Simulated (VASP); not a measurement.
OSZICAR of a VASP run on Zn8S7Se (ordered alloy cell):

### OSZICAR
```
       N       E                     dE             d eps       ncg     rms          rms(c)
DAV:   1     0.116639701039E+04    0.11664E+04   -0.55218E+04   688   0.167E+03
DAV:   2     0.133239022739E+03   -0.10332E+04   -0.98807E+03   688   0.423E+02
DAV:   3    -0.454084060465E+02   -0.17865E+03   -0.17386E+03   760   0.161E+02
DAV:   4    -0.569078393812E+02   -0.11499E+02   -0.11408E+02   792   0.413E+01
DAV:   5    -0.571756504039E+02   -0.26781E+00   -0.26727E+00   776   0.632E+00    0.188E+01
DAV:   6    -0.537724728046E+02    0.34032E+01   -0.71399E+00  1058   0.423E+01    0.142E+01
DAV:   7    -0.539889770050E+02   -0.21650E+00   -0.92109E+00   776   0.853E+00    0.633E+00
DAV:   8    -0.538738435242E+02    0.11513E+00   -0.72858E-01   856   0.721E+00    0.251E+00
DAV:   9    -0.538805981931E+02   -0.67547E-02   -0.13587E-01   872   0.419E+00    0.665E-01
DAV:  10    -0.538807315467E+02   -0.13335E-03   -0.11671E-02   816   0.174E+00    0.406E-01
DAV:  11    -0.538812366124E+02   -0.50507E-03   -0.32954E-03   784   0.312E-01    0.267E-01
DAV:  12    -0.538819385465E+02   -0.70193E-03   -0.99083E-04   800   0.193E-01    0.550E-02
DAV:  13    -0.538819201613E+02    0.18385E-04   -0.37078E-04   856   0.332E-01    0.372E-02
DAV:  14    -0.538819346281E+02   -0.14467E-04   -0.18818E-04   800   0.899E-02    0.219E-02
DAV:  15    -0.538819348731E+02   -0.24502E-06   -0.54288E-05   856   0.118E-01    0.131E-02
DAV:  16    -0.538819346574E+02    0.21570E-06   -0.10819E-05   744   0.452E-02    0.643E-03
DAV:  17    -0.538819364751E+02   -0.18177E-05   -0.80128E-06   728   0.252E-02    0.620E-03
DAV:  18    -0.538819351109E+02    0.13642E-05   -0.33454E-06   560   0.294E-02    0.189E-03
DAV:  19    -0.538819351947E+02   -0.83841E-07   -0.12245E-06   440   0.511E-03
   1 F= -.53881935E+02 E0= -.53881935E+02  d E =-.538819E+02
       N       E                     dE             d eps       ncg     rms          rms(c)
DAV:   1    -0.538902285688E+02   -0.82935E-02   -0.16184E-01   846   0.334E+00    0.682E-01
DAV:   2    -0.538835150229E+02    0.67135E-02   -0.37670E-02   872   0.209E+00    0.256E-01
DAV:   3    -0.538828403444E+02    0.67468E-03   -0.20686E-03   762   0.176E-01    0.131E-01
DAV:   4    -0.538825767147E+02    0.26363E-03   -0.24785E-04   772   0.948E-02    0.484E-02
DAV:   5    -0.538825549776E+02    0.21737E-04   -0.53332E-05   880   0.140E-01    0.238E-02
DAV:   6    -0.538825532746E+02    0.17030E-05   -0.33525E-05   930   0.416E-02    0.111E-02
DAV:   7    -0.538825538457E+02   -0.57110E-06   -0.81342E-06   676   0.253E-02
   2 F= -.53882554E+02 E0= -.53882554E+02  d E =-.618651E-03
```

Task: Which electronic solver shows in the log?

Result: It is blocked Davidson (ALGO = Normal, or the opening steps of other solvers). The INCAR had ALGO = Normal.

Task: Can the final energy be trusted as converged?

Result: The calculation finished and met its thresholds. It stopped with EDIFF = 1E-6, NELM = 100, NSW = 60 and EDIFFG = -0.02 after 2 ionic steps (PBE GGA, plane waves, VASP's PBE PAW potentials (set 64)).
